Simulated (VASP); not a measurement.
# YTi2Ga4 (R-3m) in VASP: further runs

YTi2Ga4 is run at these levels: PBEsol; tasks: single point.

Everything below comes from runs of VASP 6.6.1. Logs are shortened: lines on timing, memory, paths and dates and some standing lists are left out, and cuts for length are marked.

### 1 The cell of the first run

Symmetry: R-3m, No. 166, trigonal system. The conventional cell has a = 4.130 Å, b = 4.130 Å, c = 25.931 Å, α = 90.00°, β = 90.00°, γ = 120.00°. Y (site symmetry -3m) has 12 Ga at 2.96 to 3.35 Å and 2 Ti at 3.50 Å within 3.9 Å. Ti (site symmetry 3m) has 7 Ga at 2.65 to 2.95 Å and 3 Ti at 2.90 Å and 1 Y at 3.50 Å within 3.5 Å. Within 3.2 Å of Ga (site symmetry 3m) lie 3 Ga at 2.46 Å and 3 Ti at 2.95 Å and 3 Y at 2.96 Å. Within 3.2 Å of Ga (site symmetry 3m) lie 3 Ga at 2.46 Å and 4 Ti at 2.65 to 2.80 Å.

### 2 Single point, PBEsol

INCAR

```
SYSTEM = YTi2Ga4
PREC     = Accurate       ! precision mode
ENCUT    = 500            ! plane-wave cutoff, eV
EDIFF    = 1E-6           ! SCF threshold, eV
ISMEAR   = 0              ! smearing method
SIGMA    = 0.1            ! smearing width, eV
LREAL    = .FALSE.        ! projectors in reciprocal space
LASPH    = .TRUE.         ! aspherical terms in the spheres
NELM     = 120            ! most SCF steps
ALGO     = Normal         ! electronic algorithm
ISIF     = 2              ! what is computed and relaxed
LWAVE    = .FALSE.        ! write WAVECAR
LCHARG   = .TRUE.         ! write CHGCAR
GGA      = PS             ! functional
LELF     = .TRUE.         ! ELF
LVHAR    = .TRUE.       
NBANDS   = 52             ! bands
GGA_COMPAT= .FALSE.
```

KPOINTS

```
Automatic mesh
0
G
  6 6 6
  0 0 0
```

POSCAR

```
YTi2Ga4
1.0
    2.0651558289      1.1923182737      8.6435227647
   -2.0651558289      1.1923182737      8.6435227647
    0.0000000000     -2.3846365475      8.6435227647
Y Ti Ga
1 2 4
Direct
    0.0000000000      0.0000000000      0.0000000000
    0.1349408628      0.1349408628      0.1349408628
    0.8650591372      0.8650591372      0.8650591372
    0.4011713992      0.4011713992      0.4011713992
    0.5988286008      0.5988286008      0.5988286008
    0.2428071560      0.2428071560      0.2428071560
    0.7571928440      0.7571928440      0.7571928440
```

Potentials or basis: VASP PAW PBE potentials, release 64 (Y_sv, Ti_sv, Ga_d).

The run is started by

```bash
$ cat potpaw_PBE.64/Y_sv/POTCAR potpaw_PBE.64/Ti_sv/POTCAR potpaw_PBE.64/Ga_d/POTCAR > POTCAR
$ mpirun -np 1 vasp_std > vasp.out
```

OUTCAR:

```text
SYSTEM = YTi2Ga4
   PREC = Accurate
   ENCUT = 500
   EDIFF = 1E-6
   ISMEAR = 0
   LREAL = .FALSE.
   LASPH = .TRUE.
   NELM = 120
   ISIF = 2
   GGA = PS

 ion  position               nearest neighbor table
   1  0.000  0.000  0.000-   5 2.96   4 2.96   5 2.96   5 2.96   4 2.96   4 2.96   7 3.35   6 3.35
                             7 3.35   6 3.35   7 3.35   6 3.35   2 3.50   3 3.50
   2  0.135  0.135  0.135-   7 2.65   7 2.65   7 2.65   6 2.80   3 2.90   3 2.90   3 2.90   1 3.50

   3  0.865  0.865  0.865-   6 2.65   6 2.65   6 2.65   7 2.80   2 2.90   2 2.90   2 2.90   1 3.50

   4  0.401  0.401  0.401-   7 2.46   7 2.46   7 2.46   1 2.96   1 2.96   1 2.96
   5  0.599  0.599  0.599-   6 2.46   6 2.46   6 2.46   1 2.96   1 2.96   1 2.96
   6  0.243  0.243  0.243-   5 2.46   5 2.46   5 2.46   3 2.65   3 2.65   3 2.65   2 2.80   1 3.35
                             1 3.35   1 3.35
   7  0.757  0.757  0.757-   4 2.46   4 2.46   4 2.46   2 2.65   2 2.65   2 2.65   3 2.80   1 3.35
                             1 3.35   1 3.35

  LATTYP: Found a trigonal (rhomboedric) cell.
 ALAT       =     8.9664361509
 COS(alpha) =     0.8939047526

  Lattice vectors:

 A1 = (   2.0651558289,   1.1923182737,   8.6435227647)
 A2 = (  -2.0651558289,   1.1923182737,   8.6435227647)
 A3 = (   0.0000000000,  -2.3846365475,   8.6435227647)

Analysis of symmetry for initial positions (statically):
=====================================================================
 Subroutine PRICEL returns:
 Original cell was already a primitive cell.

 Routine SETGRP: Setting up the symmetry group for a
 trigonal (rhombohedral) supercell.

 Subroutine GETGRP returns: Found 12 space group operations
 (whereof 12 operations were pure point group operations)
 out of a pool of 12 trial point group operations.

The static configuration has the point symmetry D_3d.

Analysis of symmetry for dynamics (positions and initial velocities):
=====================================================================
 Subroutine PRICEL returns:
 Original cell was already a primitive cell.

 Routine SETGRP: Setting up the symmetry group for a
 trigonal (rhombohedral) supercell.

 Subroutine GETGRP returns: Found 12 space group operations
 (whereof 12 operations were pure point group operations)
 out of a pool of 12 trial point group operations.

The dynamic configuration has the point symmetry D_3d.

 Subroutine INISYM returns: Found 12 space group operations
 (whereof 12 operations are pure point group operations),
 and found     1 'primitive' translations

[... 112 lines left out ...]
   POTIM  = 0.5000    time-step for ionic-motion
   TEBEG  =    0.0;   TEEND  =   0.0 temperature during run
   PSTRESS=    0.0 pullay stress
   NELECT =      87.0000    total number of electrons
   NUPDOWN=      -1.0000    fix difference up-down
   EMIN   =  10.00;   EMAX   =-10.00  energy-range for DOS
   EFERMI =   0.00;   METHOD = LEGACY
   ISMEAR =     0;   SIGMA  =   0.10  broadening in eV -4-tet -1-fermi 0-gaus
   EFERMI_NEDOS =   21; number of points for ismear=-14 and -15
   IALGO  =     38    algorithm
   IMIX   =      4    mixing-type and parameters
     AMIX     =   0.40;   BMIX     =  1.00
     AMIX_MAG =   1.60;   BMIX_MAG =  1.00
  volume/ion in A,a.u.               =      18.24       123.11
  Fermi-wavevector in a.u.,A,eV,Ry     =   1.440519  2.722186 28.233369  2.075094
  Thomas-Fermi vector in A             =   2.559254
   LORBIT       =      0    0 simple, 1 ext, 2 COOP (PROOUT), +10 PAW based schemes
   GGA     = PS    functional components
   LHFCALC =     F    Hartree Fock is set to
   AEXX    =    0.0000 exact exchange contribution
   IVDW    =     0    specifies the selected vdW correction
   LEPSILON=     F    determine dielectric tensor
   LRPA    =     F    only Hartree local field effects (RPA)
 non-spin polarized calculation
 Gauss-broadening in eV      SIGMA  =   0.10
  energy-cutoff  :      500.00
  volume of cell :      127.70
 maximum number of plane-waves:      3270
 NGX is ok and might be reduce to    70
   NGX = 33   NGY = 33   NGZ = 33

 number of electron      87.0000003 magnetization

 Free energy of the ion-electron system (eV)
  ---------------------------------------------------
  ext. energy  EPLUGINS =         0.00000000
  ---------------------------------------------------
  free energy    TOTEN  =       -39.22582886 eV

  energy without entropy =      -39.19712080  energy(sigma->0) =      -39.21147483

 E-fermi :   6.3388     XC(G=0): -11.3888

 val. band max:        6.3239115493   @ k =  -0.3333   0.1667   0.0000
 cond. band min:       6.3401823472   @ k =  -0.1667   0.1667   0.1667
 fundamental gap:      0.0162707979
 Fermi energy:         6.3387837524

 k-point     1 :       0.0000    0.0000    0.0000
  band No.  band energies     occupation
      1     -50.3717      2.00000
      2     -50.3073      2.00000
      3     -35.8961      2.00000
      4     -26.8153      2.00000
      5     -26.8153      2.00000
      6     -26.7384      2.00000
[... 1309 lines left out ...]
     51       8.3351      0.00000
     52       9.4296      0.00000

 [... further k-points ...]

------------------------ aborting loop because EDIFF is reached ----------------------------------------

  FORCE on cell =-STRESS in cart. coord.  units (eV):
  Direction    XX          YY          ZZ          XY          YZ          ZX
  --------------------------------------------------------------------------------------
  -------------------------------------------------------------------------------------
  Total        0.1861619      0.1861619      0.0927438     -0.0000000     -0.0000000      0.0000000
  in kB        2.3356851      2.3356851      1.1636129     -0.0000000     -0.0000000      0.0000000
  external PRESSURE =       1.9449943 kB  Pullay stress =       0.0000000 kB

 VOLUME and BASIS-vectors are now :
 -----------------------------------------------------------------------------
  energy-cutoff  :      500.00
  volume of cell :      127.70
      direct lattice vectors                 reciprocal lattice vectors
     2.065155829  1.192318274  8.643522765     0.242112480  0.139783706  0.038564523
    -2.065155829  1.192318274  8.643522765    -0.242112480  0.139783706  0.038564523
     0.000000000 -2.384636547  8.643522765     0.000000000 -0.279567411  0.038564523

 POSITION                                       TOTAL-FORCE (eV/Angst)
 -----------------------------------------------------------------------------------
      0.00000      0.00000      0.00000         0.000000     -0.000000     -0.000000
      0.00000     -0.00000      3.49909         0.000000     -0.000000      0.011464
      0.00000     -0.00000     22.43148         0.000000      0.000000     -0.011464
      0.00000     -0.00000     10.40260         0.000000      0.000000     -0.020398
      0.00000     -0.00000     15.52797         0.000000     -0.000000      0.020398
      0.00000     -0.00000      6.29613         0.000000     -0.000000      0.011544
      0.00000     -0.00000     19.63444         0.000000      0.000000     -0.011544
 -----------------------------------------------------------------------------------
    total drift:                                0.000000      0.000000     -0.000000

  FREE ENERGIE OF THE ION-ELECTRON SYSTEM (eV)
  ---------------------------------------------------
  free  energy   TOTEN  =       -39.2258288615 eV

  energy  without entropy=      -39.1971207982  energy(sigma->0) =      -39.21147483
```

stdout:

```text
POSCAR found type information on POSCAR Y TiGa
 POSCAR found :  3 types and       7 ions
 scaLAPACK will be used
 -----------------------------------------------------------------------------
|                                                                             |
|                                                                             |
|     You enforced a specific xc type in the INCAR file but a different       |
|     I HOPE YOU KNOW WHAT YOU ARE DOING!                                     |
|                                                                             |
 -----------------------------------------------------------------------------

 LDA part: xc-table for (Slater+PW92), standard interpolation
 POSCAR, INCAR and KPOINTS ok, starting setup
 FFT: planning ... GRIDC
 FFT: planning ... GRID_SOFT
 FFT: planning ... GRID
 WAVECAR not read
 entering main loop
```

Run time: 47 min. Hardware: 1 thread of Intel Xeon 8259CL, shared host; peak memory 0.8 GiB.

Results:

- Free energy: -39.2258 eV
- Pressure: 0.2 GPa
- Largest force: 0.020 eV/Å
- Band gap on the k mesh: zero (an odd number of electrons rules out a gap without spin polarisation)

Forces in eV/Å, atoms in the order of the input:
```
Y    0.000  0.000  0.000
Ti   0.000  0.000  0.011
Ti   0.000  0.000 -0.011
Ga   0.000  0.000 -0.020
Ga   0.000  0.000  0.020
Ga   0.000  0.000  0.012
Ga   0.000  0.000 -0.012
```

Caveat: the PAW data sets were made with another functional, which shifts forces and pressure a little.

### 3 Single point, PBEsol

This run uses another cell than the first one, of 19.47 Å³/atom.

INCAR

```
SYSTEM = YTi2Ga4
  ALGO = Normal
  EDIFF = 1E-6
  ENCUT = 500
  GGA = PS
  GGA_COMPAT = .False.
  ISIF = 2
  ISMEAR = 0
  LASPH = .True.
  LCHARG = .False.
  LREAL = .False.
  LWAVE = .False.
  NBANDS = 52
  NELM = 120
  PREC = Accurate
  SIGMA = 0.1
```

KPOINTS

```
k-points
0
Gamma
  6 6 6
  0 0 0
```

POSCAR

```
YTi2Ga4
1.0
    2.3585223451      1.3616935108      7.0716248854
   -2.3585223451      1.3616935108      7.0716248854
    0.0000000000     -2.7233870216      7.0716248854
Y Ti Ga
1 2 4
Direct
    0.0000000000      0.0000000000      0.0000000000
    0.0788500000      0.0788500000      0.0788500000
    0.9211500000      0.9211500000      0.9211500000
    0.3766200000      0.3766200000      0.3766200000
    0.6233800000      0.6233800000      0.6233800000
    0.2086200000      0.2086200000      0.2086200000
    0.7913800000      0.7913800000      0.7913800000
```

Potentials or basis: VASP PAW PBE potentials, release 64 (Y_sv, Ti_sv, Ga_d).

The run is started by

```bash
$ cat potpaw_PBE.64/Y_sv/POTCAR potpaw_PBE.64/Ti_sv/POTCAR potpaw_PBE.64/Ga_d/POTCAR > POTCAR
$ mpirun -np 1 vasp_std > vasp.out
```

It took 20 min on 1 thread of Intel Xeon 8259CL, shared host; peak memory 0.49 GiB.

It converged, with:

```
Free energy            : -19.0509 eV
Pressure               : 49.3 GPa
Largest force          : 39.468 eV/Å
Band gap on the k mesh : zero (an odd number of electrons rules out a gap without spin polarisation)
```

Forces on the atoms (eV/Å):
```
Y     0.000   0.000   0.000
Ti    0.000   0.000  39.468
Ti    0.000   0.000 -39.468
Ga    0.000   0.000   0.847
Ga    0.000   0.000  -0.847
Ga    0.000   0.000   0.508
Ga    0.000   0.000  -0.508
```

Stress tensor (GPa, compression positive):
```
 -2.63   0.00   0.00
  0.00  -2.63   0.00
  0.00   0.00 153.12
```

Levels at points of the mesh, in eV from the Fermi level:
| k point | band 41 | band 42 | band 43 | band 44 | band 45 | band 46 |
| --- | --- | --- | --- | --- | --- | --- |
| (0.00, 0.00, 0.00) | -0.84 | -0.84 | 0.34 | 0.89 | 0.89 | 1.29 |
| (0.50, 0.00, 0.00) | -1.55 | -0.93 | -0.66 | -0.49 | 0.18 | 0.76 |
| (0.50, 0.50, 0.00) | -1.60 | -0.59 | -0.52 | -0.27 | -0.14 | 0.19 |
| (0.50, 0.50, 0.50) | -1.08 | -1.08 | -0.27 | 0.00 | 0.71 | 0.71 |

Caveat: atoms lie so close that the PAW spheres overlap strongly, which falsifies energies and pressures; the stress differs along the axes, from -3 to 153 GPa; the PAW data sets were made with another functional, which shifts forces and pressure a little.

The gap in the log of VASP goes by the Fermi energy; the results here count the filled bands.